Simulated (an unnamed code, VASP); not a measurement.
# MoSeS in two plane-wave programs, part 2 of 2

Aim: how closely do two programs agree when they are given the same cell, functional and k mesh? The cell is taken from a series of runs on this material, whose earlier steps may have relaxed, scaled, displaced or heated it; both programs get it as it stands.

VASP 6.6.1 and the unnamed code.

So far: Set-up; VASP: zone-centre phonons, PBEsol, pair 1.

**3. The unnamed code: zone-centre phonons, PBEsol, pair 1**

Level of this step: the unnamed code beside VASP: Kohn-Sham DFT, plane waves, PBEsol (unnamed code).

The unnamed code runs on its PAW soft_1 files.

The same cell, functional and mesh now go to the unnamed code, which takes its cutoff from its data sets.

The input, input.yaml:

```yaml
crystal:
  lattice:
    - [3.2031081881, 0.0, 0.0]
    - [-1.601554094, 2.8294525232, 0.0]
    - [0.0, 0.0, 30.4]
  atoms:
    - { symbol: Mo, position: [0.3341329324, 0.6682658648, 0.3297378379] }
    - { symbol: S, position: [0.6662235133, 0.3324470265, 0.3795227128] }
    - { symbol: Se, position: [0.666310221, 0.332620442, 0.2742920809] }
  periodic: [true, true, false]
kpoints:
  mp_grid: { grid: [12, 12, 1] }
hamiltonian:
  xc: pbesol
  pseudopotentials: { kind: paw, paw: { folder: soft_1 }, xc_functional: pbe }
scf:
  occupations: { method: fixed }
output:
  eigenvalues: true
phonons:
  method: dfpt
```

The run is started by

```console
$ dft run input.yaml --threads 4 --pin off --max-ram 16384MiB --backend cpu --events-out ev --progress --plain --runs-dir out
```

Numbers of over 12 decimals in the logs are rounded to 6 here.

Output:

```text
zone centre: on kpoints.mp_grid the ground state, and the responses unless they are solved on pairs of k-points, stand on 43 of the mesh's 144 k-points, reduced under 2 symmetry operations, with k and −k counted as one. Each operation leaves every solved displacement unchanged or reverses it
Engine: dft, aarch64-unknown-linux-gnu
Pseudopotentials: kind: paw
Pseudopotential: Mo, paw, valence charge 14, recommended cutoff 420 eV (normal), soft_1/Mo.paw
Pseudopotential: S, paw, valence charge 6, recommended cutoff 420 eV (normal), soft_1/S.paw
Pseudopotential: Se, paw, valence charge 16, recommended cutoff 420 eV (normal), soft_1/Se.paw
Functional definition: PBEsol
  exchange = pbesol_x
  correlation = pbesol_c
Crystal: 3 atoms, lattice volume = 275.516 Å³
Basis set: ecut = 420 eV, 5485 PW (Γ), exchange–correlation on 48×48×432 points (8 copies of the dense FFT grid, shifted against one another)
Bands: 22, of which v1, the nominal top of the filled ones, is band 18 counted from 1 (17 counted from 0)
Symmetry: 2 space group operations
k-points: 43 of 144 (time reversal used)
Non-local potential: Mo, projectors of the file, l = 0: 3, l = 1: 2, l = 2: 2, l = 3: 1
Non-local potential: S, projectors of the file, l = 0: 2, l = 1: 2, l = 2: 1
Non-local potential: Se, projectors of the file, l = 0: 2, l = 1: 2, l = 2: 3, l = 3: 1
PAW form: soft (Blöchl's): semilocal exchange-correlation on the pseudo side does not see the compensation charge
PAW frozen core: Mo, regenerated for the run's functional, and the local potential with it (the file was generated under x = pbe(κ = 0.804, μ = 0.219515), c = pbe(β = 0.066725))
PAW frozen core: S, regenerated for the run's functional, and the local potential with it (the file was generated under x = pbe(κ = 0.804, μ = 0.219515), c = pbe(β = 0.066725))
PAW frozen core: Se, regenerated for the run's functional, and the local potential with it (the file was generated under x = pbe(κ = 0.804, μ = 0.219515), c = pbe(β = 0.066725))
PAW one-centre angular grid: Mo, 590 points (default); XC on 64 Gauss nodes
PAW one-centre angular grid: S, 110 points (default); XC on 64 Gauss nodes
PAW one-centre angular grid: Se, 590 points (default); XC on 64 Gauss nodes
Initial density: superposition of atomic densities (neutral atoms: chi_scale 0, normalization atom)
Initial wavefunctions: pseudopotential atomic-orbital guess
Functional: x = pbesol(κ = 0.804, μ = 0.123457), c = pbesol(β = 0.046)
SCF iter   1: F=—  HF=-11210.359556 eV  |F-HF|=—  |Δ(HF+E_count)|=         —  Δρ=3.59e-2  dr2=5.36e0  ethr=3.10e-3  ⟨swp⟩=7.6  Hψ=5585  notcnv=0  defer=74
preconditioner: auto → Resta (q_TF=auto, 1.943 Å⁻¹)  ε∞=2.2  [insulator: Δε(μ)=1.762 eV  Ē_g=8.684 eV  n_scr=18 (ndim 8)  ℏωp=9.5 eV  f_vac=0.764  ε∞_Penn≈2.2  vacuum switching on, ρ_ref=5.5e-3 e/Å³]
SCF iter   2: F=—  HF=-11209.868967 eV  |F-HF|=—  |Δ(HF+E_count)|=   4.91e-1  Δρ=2.64e-2  dr2=6.02e0  ethr=3.10e-3  ⟨swp⟩=4.9  Hψ=3017  notcnv=0  defer=75
SCF iter   3: F=—  HF=-11209.134224 eV  |F-HF|=—  |Δ(HF+E_count)|=   7.35e-1  Δρ=1.04e-2  dr2=2.92e-1  ethr=3.10e-3  ⟨swp⟩=5.0  Hψ=2476  notcnv=0  defer=78
SCF iter   4: F=—  HF=-11209.072353 eV  |F-HF|=—  |Δ(HF+E_count)|=   6.19e-2  Δρ=2.58e-3  dr2=2.29e-2  ethr=8.10e-4  ⟨swp⟩=3.3  Hψ=1875  notcnv=0  defer=83
SCF iter   5: F=—  HF=-11209.079068 eV  |F-HF|=—  |Δ(HF+E_count)|=   6.72e-3  Δρ=1.71e-3  dr2=9.38e-2  ethr=6.35e-5  ⟨swp⟩=5.0  Hψ=2311  notcnv=0  defer=86
SCF iter   6: F=—  HF=-11209.071005 eV  |F-HF|=—  |Δ(HF+E_count)|=   8.06e-3  Δρ=2.84e-4  dr2=2.59e-4  ethr=6.35e-5  ⟨swp⟩=4.0  Hψ=1455  notcnv=0  defer=86
SCF iter   7: F=—  HF=-11209.071209 eV  |F-HF|=—  |Δ(HF+E_count)|=   2.04e-4  Δρ=1.13e-4  dr2=4.06e-5  ethr=7.20e-7  ⟨swp⟩=3.9  Hψ=2387  notcnv=0  defer=86
SCF iter   8: F=—  HF=-11209.071215 eV  |F-HF|=—  |Δ(HF+E_count)|=   6.11e-6  Δρ=3.83e-5  dr2=6.07e-6  ethr=1.13e-7  ⟨swp⟩=3.0  Hψ=2012  notcnv=0  defer=86
SCF iter   9: F=—  HF=-11209.071219 eV  |F-HF|=—  |Δ(HF+E_count)|=   3.76e-6  Δρ=1.31e-5  dr2=9.25e-7  ethr=1.69e-8  ⟨swp⟩=3.0  Hψ=2054  notcnv=0  defer=83
SCF iter  10: F=—  HF=-11209.071209 eV  |F-HF|=—  |Δ(HF+E_count)|=   9.16e-6  Δρ=4.82e-6  dr2=1.25e-7  ethr=2.57e-9  ⟨swp⟩=3.4  Hψ=1860  notcnv=0  defer=83
SCF iter  11: F=—  HF=-11209.071209 eV  |F-HF|=—  |Δ(HF+E_count)|=   2.18e-8  Δρ=7.37e-7  dr2=2.10e-9  ethr=3.47e-10  ⟨swp⟩=3.0  Hψ=1975  notcnv=0  defer=82
SCF iter  12: F=—  HF=-11209.071209 eV  |F-HF|=—  |Δ(HF+E_count)|=   3.31e-9  Δρ=2.04e-7  dr2=2.37e-10  ethr=5.83e-12  ⟨swp⟩=4.1  Hψ=2412  notcnv=0  defer=82
SCF iter  13: F=-11209.071209 eV  HF=-11209.071209 eV  |F-HF|=2.40e-10  |Δ(HF+E_count)|=   1.02e-9  Δρ=1.06e-7  dr2=5.57e-11  ethr=1.00e-12  ⟨swp⟩=20.4  Hψ=9732  notcnv=0
SCF 1 converged in 13 iterations: F = -11209.071209 eV  dr2 = 5.57e-11
  greatest PAW one-centre occupation: 1.000 electrons in one spin orbital (limit 2), on the Se atom at site 2 (counted from 0), in its partial waves of l = 2
DFPT response loops at Γ: preconditioner auto → none (the input reference at scf.mixing.eps_inf says where Resta's filter doesn't serve); β = 0.50; Broyden in place of MSR1
SCF converged after 13 iterations
Free energy (F): -11209.071209 eV
Harris-Foulkes:  -11209.071209 eV  (|F-HF|=2.40e-10)
Internal energy: -11209.071209 eV  (E = F + TS)
E sigma→0 (E₀):  -11209.071209 eV
Fermi energy:    -5.679496 eV
--- Per-component energies (eV) ---
  E_band       = -1099.358593
  E_kinetic    = 639.069358
  E_local      = -82956.161754  (includes V_loc(G=0)·N_el)
  E_nonlocal   = -167.952550
  E_hartree    = 41068.813312
  E_xc         = -348.085141
  E_vxc        = -392.483798  (∫ρ·V_xc dr)
  E_paw        = -5832.720233  (= ΣΔE_a)
  E_vpaw       = -359.455452  (= ΣTr[D̂ρ^β])
  E_aug_tail   = -0.000328  (compensation charges beyond the density's cutoff)
  E_ewald      = 36386.686426
  E_core_change = 1.279701  (= ΣΔE_core)
  E_smearing   = -0.000000  (= −TS)
  E_closure    = -0.000000  (closes the sum)
  Σ components = -11209.071209   (vs F -11209.071209, Δ=0.00e0)
--- Band table (eV; the first three rows and the last of 43) ---
  k-point 0: bands = [... 14 lower, -7.5849, -7.0150, -6.8732, -5.6795, -2.8880, -2.7769, -2.5641, -2.3781]
  k-point 1: bands = [... 14 lower, -7.8780, -7.0018, -6.8618, -5.7251, -3.0651, -2.9403, -2.6585, -2.4718]
  k-point 2: bands = [... 14 lower, -7.9125, -7.2220, -6.8484, -5.9559, -3.5731, -3.1002, -2.8710, -2.2128]
  k-point 42: bands = [... 14 lower, -8.9174, -8.5417, -7.2708, -6.2155, -3.6679, -2.9800, -2.7038, -1.2599]
--- Phonons (Γ-DFPT): 9 representative perturbations + reference, on 43 of 144 k-points (Σ response iterations 45) ---
  k mesh reduced under 2 symmetry operations, with k and −k counted as one. Each operation leaves every solved displacement unchanged or reverses it
  ASR residual: 3.020e-4 → 0.000e0 eV/Å²; symmetrization residual: 1.351e-5 eV/Å²
  ASR residual per site (eV/Å²): 3.02e-4 9.67e-5 1.13e-4
  Γ frequencies (cm⁻¹): 0.00 0.00 0.00 204.59 206.52 290.25 348.27 352.71 437.93
  non-analytic LO–TO correction: not included (Born effective charges unavailable; polar crystals: no LO–TO splitting at Γ)
```

Wall time 98 s (4 threads of Arm Neoverse V1, shared host); peak memory 1.3 GiB.

Reading the cycles: dr2 is the Hartree energy of the density residual (eV), the measure of convergence; HF is the Harris–Foulkes estimate of the energy, which meets the free energy F at convergence.

**4. Side by side**

Known differences besides the potentials themselves: fixed occupations in the unnamed code, narrow Gaussian smearing in VASP; the unnamed code cuts the interaction across the vacuum, VASP repeats the sheet without a dipole correction; the data sets hold 36 valence electrons in the unnamed code (on its PAW soft_1 files) and 26 in VASP; the cutoff is 420 eV in the unnamed code and 500 eV in VASP; the unnamed code makes its cores anew for this functional, VASP keeps those of its PBE data sets. Total energies have different zeros and are not compared.

The two programs side by side:

| quantity | unnamed code | VASP | difference |
| --- | --- | --- | --- |
| optical mode 1 (cm⁻¹) | 204.6 | 205.0 | -0.19 % |
| optical mode 2 (cm⁻¹) | 206.5 | 206.9 | -0.19 % |
| optical mode 3 (cm⁻¹) | 290.2 | 291.4 | -0.39 % |
| optical mode 4 (cm⁻¹) | 348.3 | 348.2 | +0.01 % |
| optical mode 5 (cm⁻¹) | 352.7 | 352.6 | +0.04 % |
| optical mode 6 (cm⁻¹) | 437.9 | 437.9 | +0.01 % |

Modes are paired by rising frequency, not by their patterns, so a pair may set unlike modes beside each other; they are those without the splitting of longitudinal modes. Where the cell holds vacuum, a pressure given here is an average over it and none of the material.

**5. VASP: zone-centre phonons, PBEsol, pair 2**

Second derivatives magnify differences that forces hide, and they need a tight electronic threshold.

The input, INCAR:

```
SYSTEM = MoSeS
PREC = Accurate
ENCUT = 500
EDIFF = 1E-08
NELM = 120
ISMEAR = 0
SIGMA = 0.01
LREAL = .FALSE.
ALGO = Normal
GGA = PS
NBANDS = 19
LASPH = .TRUE.
LORBIT = 11
LWAVE = .FALSE.
LCHARG = .FALSE.
ISIF = 2
IBRION = 8
GGA_COMPAT = .FALSE.
EFERMI = MIDGAP
NELMDL = -8
KPAR = 2
```

The input, POSCAR:

```
MoSeS
1.0
    3.2992014338      0.0000000000      0.0000000000
   -1.6496007169      2.7739730620      0.0000000000
    0.0000000000      0.0000000000     30.4000000000
Mo S Se
1 1 1
Direct
    0.3320412057      0.6640824115      0.3297349600
    0.6673713212      0.3347426426      0.3793384229
    0.6672541396      0.3345082793      0.2744792486
```

The input, KPOINTS:

```
Automatic mesh
0
Gamma
12 12 1
0 0 0
```

PAW data sets: Mo_sv, S and Se (PBE family, release 64).

The run is started by

```console
$ mpirun -np 2 vasp_std
```

Output:

```text
[banner, memory and clock lines left out]
running    2 mpi-ranks, on    1 nodes
[...]
[... a notice as in an earlier step ...]

 LDA part: xc-table for (Slater+PW92), standard interpolation
 POSCAR, INCAR and KPOINTS ok, starting setup
[...]
entering main loop
       N       E                     dE             d eps       ncg     rms          rms(c)
DAV:   1     0.147139204170E+03    0.14714E+03   -0.12444E+04  2314   0.985E+02
DAV:   2    -0.105372682045E+02   -0.15768E+03   -0.15407E+03  2333   0.209E+02
DAV:   3    -0.236227693535E+02   -0.13086E+02   -0.13030E+02  2238   0.559E+01
DAV:   4    -0.237839051251E+02   -0.16114E+00   -0.16062E+00  2140   0.690E+00
[...]
DAV:  29    -0.224540743316E+02   -0.68499E-07    0.58971E-10  1253   0.757E-05    0.256E-05
DAV:  30    -0.224540743475E+02   -0.15903E-07    0.81959E-10  1159   0.282E-05    0.114E-05
DAV:  31    -0.224540743538E+02   -0.63424E-08    0.81158E-10  1041   0.184E-05
   1 F= -.22454074E+02 E0= -.22454074E+02  d E =0.000000E+00
[...]
RMM:   9    -0.684950398847E-01   -0.15556E-06   -0.17561E-08  3029   0.117E-04    0.323E-05
RMM:  10    -0.684949936977E-01    0.46187E-07    0.12408E-08  3102   0.418E-05    0.112E-05
RMM:  11    -0.684949849960E-01    0.87017E-08   -0.57747E-09  3029   0.165E-05    0.404E-06
 first order change of Fermi-energy   0.33604E-01
 force on displaced ion       3 direction 2 :  -0.000  -8.673   0.382
 Linear response progress:
  Degree of freedom:   9/  9
       N       E                     dE             d eps       ncg     rms          rms(c)
RMM:   1    -0.139249759331E+00   -0.13925E+00   -0.70222E-03  4140   0.137E+00
RMM:   2    -0.130233159730E+00    0.90166E-02   -0.75962E-03  2734   0.393E-01    0.247E-01
RMM:   3    -0.130160220052E+00    0.72940E-04   -0.95945E-04  2667   0.134E-01    0.203E-01
RMM:   4    -0.130236187593E+00   -0.75968E-04   -0.31360E-04  2570   0.101E-01    0.511E-02
[...]
RMM:  16    -0.130230216888E+00   -0.19466E-07   -0.64309E-08  3036   0.557E-05    0.692E-06
RMM:  17    -0.130230248718E+00   -0.31831E-07   -0.34652E-08  2953   0.253E-05    0.426E-06
RMM:  18    -0.130230256464E+00   -0.77457E-08   -0.72738E-09  2945   0.185E-05    0.191E-06
 first order change of Fermi-energy  -0.78524E+00
 force on displaced ion       3 direction 3 :  -0.000   0.383 -15.673
 Linear response finished
```

From OUTCAR (step 5):

```text
  Total       -1.9165883     -0.4523358      0.0691958      0.0000000     -0.0030884      0.0000000
  in kB      -11.0370943     -2.6048749      0.3984791      0.0000000     -0.0177853      0.0000000
  external PRESSURE =      -4.4144967 kB  Pullay stress =       0.0000000 kB

 POSITION                                       TOTAL-FORCE (eV/Angst)
 -----------------------------------------------------------------------------------
     -0.00000      1.84215     10.02394         0.000000     -0.001067      0.043253
      1.64960      0.92857     11.53189         0.000000     -0.000425      0.003965
      1.64960      0.92792      8.34417        -0.000000      0.001492     -0.047218
 -----------------------------------------------------------------------------------
    total drift:                                0.000000     -0.000047     -0.000076

[... 1 part as in an earlier step ...]

[... 1 further part left out ...]
```

**6. The unnamed code: zone-centre phonons, PBEsol, pair 2**

The same cell, functional and mesh now go to the unnamed code, which takes its cutoff from its data sets.

The cell is taken from a series of runs on this material, whose earlier steps may have relaxed, scaled, displaced or heated it; both programs get it as it stands.

input.yaml, the sections that differ from step 3:

```yaml
crystal:
  lattice:
    - [3.2992014338, 0.0, 0.0]
    - [-1.6496007169, 2.773973062, 0.0]
    - [0.0, 0.0, 30.4]
  atoms:
    - { symbol: Mo, position: [0.3320412057, 0.6640824115, 0.32973496] }
    - { symbol: S, position: [0.6673713213, 0.3347426426, 0.3793384229] }
    - { symbol: Se, position: [0.6672541396, 0.3345082793, 0.2744792486] }
  periodic: [true, true, false]
# kpoints, hamiltonian, scf, output, phonons: as in step 3
```

The run is started by

```console
$ dft run input.yaml --threads 4 --pin off --max-ram 16384MiB --backend cpu --events-out ev --progress --plain --runs-dir out
```

Output:

```text
[...]
Crystal: 3 atoms, lattice volume = 278.218 Å³
Basis set: ecut = 420 eV, 5529 PW (Γ), exchange–correlation on 48×48×432 points (8 copies of the dense FFT grid, shifted against one another)
Bands: 22, of which v1, the nominal top of the filled ones, is band 18 counted from 1 (17 counted from 0)
Symmetry: 2 space group operations
k-points: 43 of 144 (time reversal used)
[...]
k-point 2: bands = [... 14 lower, -8.1770, -7.5129, -6.7608, -5.8816, -3.4652, -3.1520, -3.0985, -2.3634]
  k-point 42: bands = [... 14 lower, -8.8263, -8.6591, -7.3191, -6.1143, -3.7805, -3.2552, -2.6541, -1.3275]
[...]
ASR residual: 1.144e-4 → 0.000e0 eV/Å²; symmetrization residual: 1.051e-5 eV/Å²
  ASR residual per site (eV/Å²): 1.14e-4 3.28e-5 5.32e-5
  Γ frequencies (cm⁻¹): 0.00 0.00 0.00 203.49 205.87 289.80 344.90 351.30 435.81
[...]
[key lines of the parts left out:]
SCF converged after 13 iterations
Free energy (F): -11209.055109 eV
Fermi energy:    -5.645027 eV
```

The job ended after 1.8 min (4 threads of Arm Neoverse V1, shared host; peak memory 1.3 GiB).

**7. Differences**

What differs besides the data sets and the points named for the pairs above, as far as they apply: the data sets hold 36 valence electrons in the unnamed code (on its PAW soft_1 files) and 26 in VASP. Total energies have different zeros and are not compared.

Both answers:

| quantity | unnamed code | VASP | difference |
| --- | --- | --- | --- |
| optical mode 1 (cm⁻¹) | 203.5 | 203.8 | -0.15 % |
| optical mode 2 (cm⁻¹) | 205.9 | 206.3 | -0.20 % |
| optical mode 3 (cm⁻¹) | 289.8 | 290.9 | -0.39 % |
| optical mode 4 (cm⁻¹) | 344.9 | 344.9 | +0.00 % |
| optical mode 5 (cm⁻¹) | 351.3 | 351.2 | +0.03 % |
| optical mode 6 (cm⁻¹) | 435.8 | 435.8 | +0.00 % |

Modes are paired by rising frequency, not by their patterns, so a pair may set unlike modes beside each other; they are those without the splitting of longitudinal modes. Where the cell holds vacuum, a pressure given here is an average over it and none of the material.

**8. Summary of results**

```
r.m.s. difference of the optical zone-centre modes, each program's sorted by frequency (zone-centre phonons, PBEsol, pair 1) : 0.52 cm⁻¹
r.m.s. difference of the optical zone-centre modes, each program's sorted by frequency (zone-centre phonons, PBEsol, pair 2) : 0.51 cm⁻¹
```

**Reading.** The r.m.s. difference of the optical zone-centre modes, each program's sorted by frequency is 0.52 cm⁻¹ (zone-centre phonons, PBEsol, pair 1). The data sets hold unlike numbers of valence electrons (36 in the unnamed code and 26 in VASP), so part of the differences may come from the potentials. How closely two codes agree says nothing of how well the functional describes the real material.

[Lines on the potential files, build, host, timing and source positions are cut from VASP's logs without a mark.]

[Logs are printed without paths, hosts, clocks, repeated set-up lines and the standing remarks that a program may print on its own settings, such as how far it seeks lower states.]

[Hosts, paths, dates, database ids (printed as entryN), source tags and the programs' standing remarks are cut or masked in the printed files.]

[VASP runs that did not converge can be left out without a line of their own.]
